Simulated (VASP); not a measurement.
Input of a VASP 6.6.1 run:

File INCAR:

```
SYSTEM = MoHSeS
ALGO = Fast
DIPOL = 0.5 0.5 0.339
EDIFF = 1E-6
ENCUT = 520
GGA = PE
IDIPOL = 3
ISIF = 2
ISMEAR = 0
ISPIN = 2
IVDW = 12
LASPH = .TRUE.
LCHARG = .TRUE.
LDIPOL = .TRUE.
LELF = .TRUE.
LMAXMIX = 4
LORBIT = 11
LREAL = .FALSE.
LVACPOTAV = .TRUE.
LVHAR = .TRUE.
LWAVE = .FALSE.
MAGMOM = 0 0 0 1
NBANDS = 26
NELM = 150
PREC = Accurate
SIGMA = 0.1
```

The input KPOINTS:

```
k-points
0
G
  9 9 1
  0 0 0
```

The input POSCAR:

```
MoHSeS
1.0
    3.1742275654      0.0000000000      0.0000000000
   -1.5871137827      2.7489617091      0.0000000000
    0.0000000000      0.0000000000     18.8593381646
Mo S Se H
1 1 1 1
Direct
    0.0000000000      0.0000000000      0.3074725839
    0.3333333333      0.6666666667      0.3902225041
    0.6666666667      0.3333333334      0.2120965203
    0.6666666667      0.8333333334      0.4465331106
```

Potentials or basis: VASP PAW PBE potentials, release 64 (Mo_sv, S, Se, H).

Launch:

```console
$ cat potpaw_PBE.64/Mo_sv/POTCAR potpaw_PBE.64/S/POTCAR potpaw_PBE.64/Se/POTCAR potpaw_PBE.64/H/POTCAR > POTCAR
$ mpirun -np 1 vasp_std > vasp.out
```

**Question.** What does it give for the work function of the upper face?

**Answer.** 3.34 eV.

**Question.** What does it give for the dispersion energy per atom?

**Answer.** -0.279 eV.

**Question.** What does it give for the net moment?

**Answer.** 0.00 μB per cell.

Forces on the atoms (eV/Å):
```
Mo   0.116  0.067 -1.432
S    0.160  0.092  1.122
Se   0.140  0.081  0.356
H   -0.416 -0.240 -0.047
```

The PBE+D3(BJ) single point behind this (4 atoms in its input) took 4.7 min of wall time on one MPI rank of Intel Xeon Platinum 8559C (Emerald Rapids). The host was shared with other jobs.
